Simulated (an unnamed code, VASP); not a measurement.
# HfSeS in two plane-wave programs, part 2 of 2

One calculation is typed for both programs; each brings its own data sets. How far apart do they land? The cell is taken from a series of runs on this material, whose earlier steps may have relaxed, scaled, displaced or heated it; both programs get it as it stands.

VASP 6.6.1 and the unnamed code.

So far: Set-up; VASP: zone-centre phonons, LDA, pair 1.

### Step 3. The unnamed code: zone-centre phonons, LDA, pair 1

Level of this step: the unnamed code beside VASP: Kohn-Sham DFT, plane waves, LDA (unnamed code).

The unnamed code runs on its PAW soft_1 files.

The same cell, functional (in two slightly different forms) and mesh now go to the unnamed code, which takes its cutoff from its data sets.

The input, input.yaml:

```yaml
crystal:
  lattice:
    - [3.5466921254, 0.0, 0.0]
    - [-1.7733460627, 3.1342096735, 0.0]
    - [0.0, 0.0, 30.0]
  atoms:
    - { symbol: Hf, position: [0.000333457, 0.0006669139, 0.3347522198] }
    - { symbol: S, position: [0.3314896634, 0.6629793267, 0.3814159173] }
    - { symbol: Se, position: [0.6681768797, 0.3363537594, 0.2804985296] }
  periodic: [true, true, false]
kpoints:
  mp_grid: { grid: [12, 12, 1] }
hamiltonian:
  xc: lda
  pseudopotentials: { kind: paw, paw: { folder: soft_1 }, xc_functional: pbe }
scf:
  occupations: { method: fixed }
output:
  eigenvalues: true
phonons:
  method: dfpt
```

On the command line:

```bash
$ dft run input.yaml --threads 8 --pin off --max-ram 16384MiB --backend cpu --events-out ev --progress --plain --runs-dir out
```

Numbers of over 12 decimals in the logs are rounded to 6 here.

Output:

```text
zone centre: on kpoints.mp_grid the ground state, and the responses unless they are solved on pairs of k-points, stand on 43 of the mesh's 144 k-points, reduced under 2 symmetry operations, with k and −k counted as one. Each operation leaves every solved displacement unchanged or reverses it
Engine: dft, aarch64-unknown-linux-gnu
Pseudopotentials: kind: paw
Pseudopotential: Hf, paw, valence charge 26, recommended cutoff 420 eV (normal), soft_1/Hf.paw
Pseudopotential: S, paw, valence charge 6, recommended cutoff 420 eV (normal), soft_1/S.paw
Pseudopotential: Se, paw, valence charge 16, recommended cutoff 420 eV (normal), soft_1/Se.paw
Functional definition: SPW92
  exchange = slater_x
  correlation = pw_c
Crystal: 3 atoms, lattice volume = 333.482 Å³
Basis set: ecut = 420 eV, 6447 PW (Γ), exchange–correlation on 60×60×432 points (8 copies of the dense FFT grid, shifted against one another)
Bands: 29, of which v1, the nominal top of the filled ones, is band 24 counted from 1 (23 counted from 0)
Symmetry: 2 space group operations
k-points: 43 of 144 (time reversal used)
Non-local potential: Hf, projectors of the file, l = 0: 3, l = 1: 2, l = 2: 2, l = 3: 3
Non-local potential: S, projectors of the file, l = 0: 2, l = 1: 2, l = 2: 1
Non-local potential: Se, projectors of the file, l = 0: 2, l = 1: 2, l = 2: 3, l = 3: 1
PAW form: soft (Blöchl's): semilocal exchange-correlation on the pseudo side does not see the compensation charge
PAW frozen core: Hf, regenerated for the run's functional, and the local potential with it (the file was generated under x = pbe(κ = 0.804, μ = 0.219515), c = pbe(β = 0.066725))
PAW frozen core: S, regenerated for the run's functional, and the local potential with it (the file was generated under x = pbe(κ = 0.804, μ = 0.219515), c = pbe(β = 0.066725))
PAW frozen core: Se, regenerated for the run's functional, and the local potential with it (the file was generated under x = pbe(κ = 0.804, μ = 0.219515), c = pbe(β = 0.066725))
PAW one-centre angular grid: Hf, 590 points (default); XC on 64 Gauss nodes
PAW one-centre angular grid: S, 110 points (default); XC on 64 Gauss nodes
PAW one-centre angular grid: Se, 590 points (default); XC on 64 Gauss nodes
Initial density: superposition of atomic densities (neutral atoms: chi_scale 0, normalization atom)
Initial wavefunctions: pseudopotential atomic-orbital guess
Functional: x = slater, c = lda
SCF iter   1: F=—  HF=-21735.192286 eV  |F-HF|=—  |Δ(HF+E_count)|=         —  Δρ=2.04e-2  dr2=2.05e0  ethr=3.10e-3  ⟨swp⟩=6.9  Hψ=5899  notcnv=0  defer=125
preconditioner: auto → Resta (q_TF=auto, 1.975 Å⁻¹)  ε∞=1.9  [insulator: Δε(μ)=0.991 eV  Ē_g=11.952 eV  n_scr=18 (ndim 8)  ℏωp=11.1 eV  f_vac=0.774  ε∞_Penn≈1.9  vacuum switching on, ρ_ref=1.0e-2 e/Å³]
SCF iter   2: F=—  HF=-21734.557921 eV  |F-HF|=—  |Δ(HF+E_count)|=   6.34e-1  Δρ=7.59e-3  dr2=2.66e-1  ethr=3.10e-3  ⟨swp⟩=4.7  Hψ=2907  notcnv=0  defer=125
SCF iter   3: F=—  HF=-21734.513187 eV  |F-HF|=—  |Δ(HF+E_count)|=   4.47e-2  Δρ=4.30e-3  dr2=1.21e-1  ethr=5.53e-4  ⟨swp⟩=4.0  Hψ=2619  notcnv=0  defer=128
SCF iter   4: F=—  HF=-21734.495152 eV  |F-HF|=—  |Δ(HF+E_count)|=   1.80e-2  Δρ=1.94e-3  dr2=4.05e-2  ethr=2.52e-4  ⟨swp⟩=3.8  Hψ=1990  notcnv=0  defer=129
SCF iter   5: F=—  HF=-21734.494691 eV  |F-HF|=—  |Δ(HF+E_count)|=   4.61e-4  Δρ=1.29e-3  dr2=2.38e-2  ethr=8.44e-5  ⟨swp⟩=4.2  Hψ=2430  notcnv=0  defer=129
SCF iter   6: F=—  HF=-21734.492561 eV  |F-HF|=—  |Δ(HF+E_count)|=   2.13e-3  Δρ=6.67e-4  dr2=5.20e-3  ethr=4.97e-5  ⟨swp⟩=2.6  Hψ=1627  notcnv=0  defer=129
SCF iter   7: F=—  HF=-21734.492133 eV  |F-HF|=—  |Δ(HF+E_count)|=   4.28e-4  Δρ=1.60e-4  dr2=1.65e-4  ethr=1.08e-5  ⟨swp⟩=3.5  Hψ=2094  notcnv=0  defer=129
SCF iter   8: F=—  HF=-21734.492130 eV  |F-HF|=—  |Δ(HF+E_count)|=   2.18e-6  Δρ=4.73e-5  dr2=6.41e-6  ethr=3.44e-7  ⟨swp⟩=3.1  Hψ=2358  notcnv=0  defer=128
SCF iter   9: F=—  HF=-21734.492129 eV  |F-HF|=—  |Δ(HF+E_count)|=   1.31e-6  Δρ=8.70e-6  dr2=1.64e-7  ethr=1.33e-8  ⟨swp⟩=3.2  Hψ=2611  notcnv=0  defer=124
SCF iter  10: F=—  HF=-21734.492125 eV  |F-HF|=—  |Δ(HF+E_count)|=   4.24e-6  Δρ=5.88e-6  dr2=3.25e-7  ethr=3.42e-10  ⟨swp⟩=3.7  Hψ=3139  notcnv=0  defer=119
SCF iter  11: F=—  HF=-21734.492125 eV  |F-HF|=—  |Δ(HF+E_count)|=   7.21e-8  Δρ=1.17e-6  dr2=5.85e-9  ethr=3.42e-10  ⟨swp⟩=2.6  Hψ=2393  notcnv=0  defer=119
SCF iter  12: F=—  HF=-21734.492125 eV  |F-HF|=—  |Δ(HF+E_count)|=   2.60e-9  Δρ=7.90e-7  dr2=6.89e-9  ethr=1.22e-11  ⟨swp⟩=3.6  Hψ=2893  notcnv=0  defer=119
SCF iter  13: F=—  HF=-21734.492125 eV  |F-HF|=—  |Δ(HF+E_count)|=  7.60e-10  Δρ=2.05e-7  dr2=4.62e-10  ethr=1.22e-11  ⟨swp⟩=3.0  Hψ=1847  notcnv=0  defer=117
SCF iter  14: F=-21734.492125 eV  HF=-21734.492125 eV  |F-HF|=3.64e-11  |Δ(HF+E_count)|=  3.78e-10  Δρ=6.53e-8  dr2=1.19e-11  ethr=1.00e-12  ⟨swp⟩=27.4  Hψ=13181  notcnv=0
SCF 1 converged in 14 iterations: F = -21734.492125 eV  dr2 = 1.19e-11
  greatest PAW one-centre occupation: 1.000 electrons in one spin orbital (limit 2), on the Se atom at site 2 (counted from 0), in its partial waves of l = 2
DFPT response loops at Γ: preconditioner auto → none (the input reference at scf.mixing.eps_inf says where Resta's filter doesn't serve); β = 0.50; Broyden in place of MSR1
SCF converged after 14 iterations
Free energy (F): -21734.492125 eV
Harris-Foulkes:  -21734.492125 eV  (|F-HF|=3.64e-11)
Internal energy: -21734.492125 eV  (E = F + TS)
E sigma→0 (E₀):  -21734.492125 eV
Fermi energy:    -5.622409 eV
--- Per-component energies (eV) ---
  E_band       = -1311.327512
  E_kinetic    = 626.520166
  E_local      = -126625.622271  (includes V_loc(G=0)·N_el)
  E_nonlocal   = -240.324833
  E_hartree    = 62814.832452
  E_xc         = -437.864006
  E_vxc        = -429.147327  (∫ρ·V_xc dr)
  E_paw        = -10077.841509  (= ΣΔE_a)
  E_vpaw       = -272.417446  (= ΣTr[D̂ρ^β])
  E_aug_tail   = -0.000277  (compensation charges beyond the density's cutoff)
  E_ewald      = 52200.980508
  E_core_change = 4.827646  (= ΣΔE_core)
  E_smearing   = -0.000000  (= −TS)
  E_closure    = 0.000000  (closes the sum)
  Σ components = -21734.492125   (vs F -21734.492125, Δ=0.00e0)
--- Band table (eV; the first three rows and the last of 43) ---
  k-point 0: bands = [... 20 lower, -8.6764, -7.2737, -5.7585, -5.6224, -4.3954, -4.2067, -3.7719, -1.1929, ... 1 higher]
  k-point 1: bands = [... 20 lower, -8.6379, -7.0861, -6.4297, -5.8891, -4.3385, -3.8951, -3.5465, -1.0959, ... 1 higher]
  k-point 2: bands = [... 20 lower, -8.5494, -7.6503, -6.7823, -6.3230, -4.5517, -3.3448, -3.1383, -1.4991, ... 1 higher]
  k-point 42: bands = [... 20 lower, -9.0466, -8.4543, -8.3176, -7.5015, -3.8070, -3.3305, -1.8915, -1.1325, ... 1 higher]
--- Phonons (Γ-DFPT): 9 representative perturbations + reference, on 43 of 144 k-points (Σ response iterations 36) ---
  k mesh reduced under 2 symmetry operations, with k and −k counted as one. Each operation leaves every solved displacement unchanged or reverses it
  ASR residual: 9.571e-5 → 0.000e0 eV/Å²; symmetrization residual: 4.086e-6 eV/Å²
  ASR residual per site (eV/Å²): 7.67e-6 9.57e-5 4.50e-5
  Γ frequencies (cm⁻¹): 0.00 0.00 0.00 107.17 107.91 226.31 231.61 231.65 318.74
  non-analytic LO–TO correction: not included (Born effective charges unavailable; polar crystals: no LO–TO splitting at Γ)
```

It took 70 s on 8 threads of Arm Neoverse V1, shared host; peak memory 1.8 GiB.

The column dr2 measures how far the density is from self-consistency, as an energy; F and HF (Harris–Foulkes) agree once it is small.

### Step 4. Differences

Known differences besides the potentials themselves: fixed occupations in the unnamed code, narrow Gaussian smearing in VASP; the unnamed code cuts the interaction across the vacuum, VASP repeats the sheet without a dipole correction; the data sets hold 48 valence electrons in the unnamed code (on its PAW soft_1 files) and 22 in VASP; the cutoff is 420 eV in the unnamed code and 500 eV in VASP; VASP's log shows a relativistic correction to its local exchange, the unnamed code's none. Total energies have different zeros and are not compared.

Compared:

| quantity | unnamed code | VASP | difference |
| --- | --- | --- | --- |
| optical mode 1 (cm⁻¹) | 107.2 | 107.2 | +0.00 % |
| optical mode 2 (cm⁻¹) | 107.9 | 107.8 | +0.09 % |
| optical mode 3 (cm⁻¹) | 226.3 | 226.6 | -0.12 % |
| optical mode 4 (cm⁻¹) | 231.6 | 230.6 | +0.43 % |
| optical mode 5 (cm⁻¹) | 231.7 | 231.2 | +0.19 % |
| optical mode 6 (cm⁻¹) | 318.7 | 319.2 | -0.14 % |

Modes are paired by rising frequency, not by their patterns, so a pair may set unlike modes beside each other; they are those without the splitting of longitudinal modes. Where the cell holds vacuum, a pressure given here is an average over it and none of the material.

### Step 5. VASP: zone-centre phonons, LDA, pair 2

Second derivatives magnify differences that forces hide, and they need a tight electronic threshold.

The input, INCAR:

```
SYSTEM = HfSeS
PREC = Accurate
ENCUT = 500
EDIFF = 1E-08
NELM = 120
ISMEAR = 0
SIGMA = 0.01
LREAL = .FALSE.
ALGO = Normal
GGA = PW92
NBANDS = 17
LASPH = .TRUE.
LORBIT = 11
LWAVE = .FALSE.
LCHARG = .FALSE.
ISIF = 2
IBRION = 8
GGA_COMPAT = .FALSE.
EFERMI = MIDGAP
NELMDL = -8
KPAR = 2
```

The input, POSCAR:

```
HfSeS
1.0
    3.6190735974      0.0000000000      0.0000000000
   -1.8095367987      3.0715254801      0.0000000000
    0.0000000000      0.0000000000     30.0000000000
Hf S Se
1 1 1
Direct
    0.9996042057      0.9992084114      0.3347525585
    0.3352852487      0.6705704975      0.3814159306
    0.6651105456      0.3302210912      0.2804981776
```

The input, KPOINTS:

```
Automatic mesh
0
Gamma
12 12 1
0 0 0
```

The projector-augmented-wave data sets are Hf_pv, S and Se (LDA family, release 64).

On the command line:

```bash
$ mpirun -np 2 vasp_std
```

Output:

```text
[banner, memory and clock lines left out]
running    2 mpi-ranks, on    1 nodes
[...]
[... a notice as in an earlier step ...]

 LDA part: xc-table for (Slater(with rela. corr.)+PW92), standard interpolation
 POSCAR, INCAR and KPOINTS ok, starting setup
[...]
entering main loop
       N       E                     dE             d eps       ncg     rms          rms(c)
DAV:   1     0.110772484099E+03    0.11077E+03   -0.89936E+03  1814   0.884E+02
DAV:   2    -0.109720922321E+02   -0.12174E+03   -0.11851E+03  1984   0.166E+02
DAV:   3    -0.250553017487E+02   -0.14083E+02   -0.14038E+02  2036   0.566E+01
DAV:   4    -0.252739924458E+02   -0.21869E+00   -0.21813E+00  2112   0.868E+00
[...]
DAV:  29    -0.237829499757E+02   -0.10110E-06    0.90229E-11  1528   0.640E-05    0.718E-05
DAV:  30    -0.237829500193E+02   -0.43593E-07    0.25913E-10  1455   0.438E-05    0.440E-05
DAV:  31    -0.237829500274E+02   -0.80422E-08    0.43770E-10  1424   0.206E-05
   1 F= -.23782950E+02 E0= -.23782950E+02  d E =-.784808-116
[...]
RMM:  20    -0.786802053707E-01   -0.11610E-10    0.10134E-07  2072   0.256E-05    0.207E-07
RMM:  21    -0.786802054705E-01   -0.99837E-10    0.10099E-07  1825   0.253E-05    0.114E-07
RMM:  22    -0.786802054357E-01    0.34830E-10    0.10200E-07  1675   0.253E-05    0.244E-08
 first order change of Fermi-energy  -0.22482E-01
 force on displaced ion       3 direction 2 :   0.000  -3.811  -0.260
 Linear response progress:
  Degree of freedom:   9/  9
       N       E                     dE             d eps       ncg     rms          rms(c)
RMM:   1    -0.122288418463E+00   -0.12229E+00    0.71320E-02  3625   0.143E+00
RMM:   2    -0.122202067267E+00    0.86351E-04   -0.22379E-03  2589   0.239E-01    0.573E-01
RMM:   3    -0.122094945260E+00    0.10712E-03   -0.34237E-04  2584   0.836E-02    0.341E-01
RMM:   4    -0.122180435648E+00   -0.85490E-04   -0.13665E-04  2499   0.508E-02    0.359E-02
[...]
RMM:  13    -0.122135340136E+00   -0.23709E-06    0.52549E-08  2868   0.158E-04    0.329E-04
RMM:  14    -0.122135454161E+00   -0.11403E-06   -0.10351E-09  2840   0.937E-05    0.168E-04
RMM:  15    -0.122135455757E+00   -0.15958E-08    0.95986E-09  2854   0.665E-05    0.418E-05
 first order change of Fermi-energy  -0.70450E+00
 force on displaced ion       3 direction 3 :   0.000  -0.276 -10.835
 Linear response finished
```

From OUTCAR (step 5):

```text
  Total        0.1611741      1.0834425     -0.0954227      0.0000000      0.0002683      0.0000000
  in kB        0.7743423      5.2052750     -0.4584473      0.0000000      0.0012890      0.0000000
  external PRESSURE =       1.8403900 kB  Pullay stress =       0.0000000 kB

 POSITION                                       TOTAL-FORCE (eV/Angst)
 -----------------------------------------------------------------------------------
      1.80954      3.06909     10.04258        -0.000000      0.000536      0.023070
     -0.00000      2.05967     11.44248         0.000000     -0.000256     -0.039109
      1.80954      1.01428      8.41495         0.000000     -0.000280      0.016039
 -----------------------------------------------------------------------------------
    total drift:                                0.000000      0.000165     -0.000222

[... 1 part as in an earlier step ...]

[... 1 further part left out ...]
```

### Step 6. The unnamed code: zone-centre phonons, LDA, pair 2

The same cell, functional (in two slightly different forms) and mesh now go to the unnamed code, which takes its cutoff from its data sets.

The cell is taken from a series of runs on this material, whose earlier steps may have relaxed, scaled, displaced or heated it; both programs get it as it stands.

input.yaml, the sections that differ from step 3:

```yaml
crystal:
  lattice:
    - [3.6190735974, 0.0, 0.0]
    - [-1.8095367987, 3.0715254801, 0.0]
    - [0.0, 0.0, 30.0]
  atoms:
    - { symbol: Hf, position: [-0.0003957943, -0.0007915886, 0.3347525585] }
    - { symbol: S, position: [0.3352852487, 0.6705704975, 0.3814159306] }
    - { symbol: Se, position: [0.6651105456, 0.3302210912, 0.2804981776] }
  periodic: [true, true, false]
# kpoints, hamiltonian, scf, output, phonons: as in step 3
```

On the command line:

```bash
$ dft run input.yaml --threads 8 --pin off --max-ram 16384MiB --backend cpu --events-out ev --progress --plain --runs-dir out
```

Output:

```text
[...]
Crystal: 3 atoms, lattice volume = 333.482 Å³
Basis set: ecut = 420 eV, 6445 PW (Γ), exchange–correlation on 60×60×432 points (8 copies of the dense FFT grid, shifted against one another)
Bands: 29, of which v1, the nominal top of the filled ones, is band 24 counted from 1 (23 counted from 0)
Symmetry: 2 space group operations
k-points: 43 of 144 (time reversal used)
[...]
k-point 2: bands = [... 20 lower, -8.6988, -7.5385, -6.7288, -6.5182, -4.4460, -3.4758, -3.1931, -1.4519, ... 1 higher]
  k-point 42: bands = [... 20 lower, -9.0442, -8.5317, -8.2647, -7.4843, -3.7515, -3.2600, -2.2198, -1.0540, ... 1 higher]
[...]
ASR residual: 9.711e-5 → 0.000e0 eV/Å²; symmetrization residual: 2.842e-6 eV/Å²
  ASR residual per site (eV/Å²): 6.97e-6 9.71e-5 7.77e-5
  Γ frequencies (cm⁻¹): 0.00 0.00 0.00 107.41 107.72 226.33 231.63 231.64 318.73
[...]
[key lines of the parts left out:]
SCF converged after 14 iterations
Free energy (F): -21734.492264 eV
Fermi energy:    -5.626734 eV
```

Run time: 77 s. Hardware: 8 threads of Arm Neoverse V1, shared host; peak memory 1.8 GiB.

### Step 7. Side by side

What differs besides the data sets and the points named for the pairs above, as far as they apply: the data sets hold 48 valence electrons in the unnamed code (on its PAW soft_1 files) and 22 in VASP. Total energies have different zeros and are not compared.

The two programs side by side:

```csv
quantity,unnamed code,VASP,difference
optical mode 1 (cm⁻¹),107.4,107.3,+0.14 %
optical mode 2 (cm⁻¹),107.7,107.6,+0.12 %
optical mode 3 (cm⁻¹),226.3,226.6,-0.10 %
optical mode 4 to 5 (cm⁻¹),231.6,231.1,+0.21 %
optical mode 6 (cm⁻¹),318.7,319.2,-0.14 %
```

Modes are paired by rising frequency, not by their patterns, so a pair may set unlike modes beside each other; they are those without the splitting of longitudinal modes. Where the cell holds vacuum, a pressure given here is an average over it and none of the material.

### Step 8. Results

```json
{
  "r.m.s. difference of the optical zone-centre modes, each program's sorted by frequency (zone-centre phonons, LDA, pair 1)": "0.49 cm⁻¹",
  "r.m.s. difference of the optical zone-centre modes, each program's sorted by frequency (zone-centre phonons, LDA, pair 2)": "0.33 cm⁻¹"
}
```

In words: The r.m.s. difference of the optical zone-centre modes, each program's sorted by frequency is 0.49 cm⁻¹ (zone-centre phonons, LDA, pair 1). The data sets hold unlike numbers of valence electrons (48 in the unnamed code and 22 in VASP), so part of the differences may come from the potentials. Such differences can come from data sets, numerical settings and the points named under the comparisons, not from the functional's error against experiment.

[Lines on the potential files, build, host, timing and source positions are cut from VASP's logs without a mark.]

[Logs are printed without paths, hosts, clocks, repeated set-up lines and the standing remarks that a program may print on its own settings, such as how far it seeks lower states.]

[Hosts, paths, dates, database ids (printed as entryN), source tags and the programs' standing remarks are cut or masked in the printed files.]

[VASP runs that did not converge can be left out without a line of their own.]
